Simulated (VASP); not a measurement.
Consider the following.

```xyz
16
Lattice="5.5764 0.0000 0.0000 0.0000 5.5764 0.0000 0.0000 0.0000 20.1059" Properties=species:S:1:pos:R:3 pbc="T T T"
Pd     1.3941     1.3941     7.1391
Pd     4.1823     1.3941     7.1391
Pd     1.3941     4.1823     7.1391
Pd     4.1823     4.1823     7.1391
Pd     5.5764     0.0000     9.0785
Pd     2.7882     0.0000     9.0785
Pd     0.0000     2.7882     9.0785
Pd     2.7882     2.7882     9.0785
Pd     1.3941     1.3941    11.0274
Pd     4.1823     1.3941    11.0274
Pd     1.3941     4.1823    11.0274
Pd     4.1823     4.1823    11.0274
Pd     0.0000     0.0000    12.9668
Pd     2.7882     5.5764    12.9668
Pd     0.0000     2.7882    12.9668
Pd     2.7882     2.7882    12.9668
```

The numbers are results of PBE GGA, VASP's PBE PAW potentials (set 64) (plane waves; VASP), not measurements. Numerical set-up: PREC = Normal, 400 eV cut-off, 5×5×1 Γ-centred mesh, first-order Methfessel-Paxton smearing of 0.10 eV, potentials Pd.

Task: Predict the energy per atom (σ→0), band gap (on the k-mesh) with the smallest direct gap where there is one.

Result: 
```json
{
  "band gap (on the k-mesh)": "none (metal, semimetal or under 0.01 eV)",
  "energy per atom (σ→0)": "-4.847 eV/atom"
}
```

Total energies compare only between runs with the same potentials, cut-off and functional.

The cell is a thin slab with vacuum, built from Pd (fcc): (100) face.
